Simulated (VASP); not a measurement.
Given:

```
CELL_PARAMETERS angstrom
      0.00000     2.26717     2.26717
      2.26717     0.00000     2.26717
      2.26717     2.26717     0.00000
ATOMIC_POSITIONS crystal
  Hf 0.00000 0.00000 0.00000
  N  0.50000 0.50000 0.50000
```

These are PBE GGA, VASP's PBE PAW potentials (set 64) (plane waves; VASP 6.6.1) values and carry that method's errors. Numerical set-up: 600 eV cut-off, 14×14×14 Γ-centred mesh, first-order Methfessel-Paxton smearing of 0.10 eV, potentials Hf_pv N.

Stress in GPa, positive for a compressed cell; the cube axes lie along x, y and z, and the ions stay on their sites.

```
strain                                      σxx    σyy    σzz
----------------------------------------  -----  -----  -----
none                                      -0.07  -0.07  -0.07
εyy = +1.5 %, εzz = +1.5 %                -3.64  -9.42  -9.42
εxx = +0.5 %, εyy = +0.5 %, εzz = +0.5 %  -3.99  -3.99  -3.99
εzz = -1.5 %                               1.83   1.83   9.28
```

Question: Fit C11 and C12 to these rows, and predict the stress for εxx = +4.0 %, εzz = +4.0 %.

Answer: Least squares on Δσ_i = −C11 ε_i − C12 (ε_j + ε_k) over all components shown gives C11 = 551 GPa and C12 = 110 GPa, and so σxx, σyy, σzz = -26.53, -8.89, -26.53 GPa. The run gave -21.49, -8.54, -21.49 GPa; the difference holds the non-linear terms and numerical noise.

Left out are shears, moved atoms, failed runs and, from the fit, strains over 2.5 %.

The compound is HfN in the rock salt structure. The electron count is odd and the run is not spin-polarised, which forces a metal.
